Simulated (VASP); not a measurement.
Wanted: the native input for a VASP 6.6.1 run.

- Task: single point
- Functional: PBE
- Dispersion: D3(BJ)
- Potentials or basis: VASP PAW PBE potentials, release 64 (La, Cl, Br)
- Cutoff: 520 eV
- k mesh: 6 × 6 × 1
- Occupations: gaussian, width 0.1 eV
- Spin: collinear spin, typed start
- Starting moments: [1.0, 0.0, 0.0] μB
- Dipole correction: yes
- Further INCAR settings: ALGO = Fast; EDIFF = 1e-06; NBANDS = 24

The structure of LaBrCl lies in POSCAR:

```
LaBrCl
1.0
    4.0817462400      0.0000000000      0.0000000000
   -2.0408731200      3.5348959356      0.0000000000
    0.0000000000      0.0000000000     32.0000000000
La Cl Br
1 1 1
Direct
    0.0000000000      0.0000000000      0.5000000000
    0.3333333333      0.6666666667      0.5586658989
    0.3333333333      0.6666666667      0.4413341011
```

The cell was built by a generator and needn't be a form met in nature.

The input as run:

INCAR

```
PREC = Accurate ; ENCUT = 520
EDIFF = 1E-6 ; ISMEAR = 0
SIGMA = 0.1 ; LREAL = F
LASPH = T ; NELM = 150
ALGO = Fast ; ISIF = 2
LWAVE = F ; LCHARG = T
ISPIN = 2 ; MAGMOM = 1 0 0
LORBIT = 11 ; LMAXMIX = 6
LDIPOL = T ; IDIPOL = 3
DIPOL = 0.5 0.5 0.500 ; GGA = PE
IVDW = 12 ; LELF = T
LVHAR = T ; LVACPOTAV = T
NBANDS = 24
```

KPOINTS

```
Automatic mesh
0
Gamma
  6 6 1
```

Potentials or basis: VASP PAW PBE potentials, release 64 (La, Cl, Br).

Launch:

```sh
$ cat potpaw_PBE.64/La/POTCAR potpaw_PBE.64/Cl/POTCAR potpaw_PBE.64/Br/POTCAR > POTCAR
$ mpirun -np 1 vasp_std > vasp.out
```

It gave:

```json
{"Largest force": "1.009 eV/Å", "Band gap on the k mesh": "0.64 eV, indirect (least direct gap 0.97 eV)", "Net moment": "1.00 μB per cell", "Site moments": "La +0.41; Cl +0.00; Br +0.01 μB", "Valence electrons inside the program's atomic spheres": "La 8.47; Cl 5.11; Br 4.90", "Dispersion energy per atom": "-0.182 eV", "Ionisation potential of the upper face": "4.62 eV"}
```

Caveat: spin-orbit coupling is left out, which moves the levels of the heavy elements.

Wall time 5.7 min on 1 thread of AMD EPYC 9R45 (Zen 5), with other jobs on the host, peak memory 0.71 GiB.
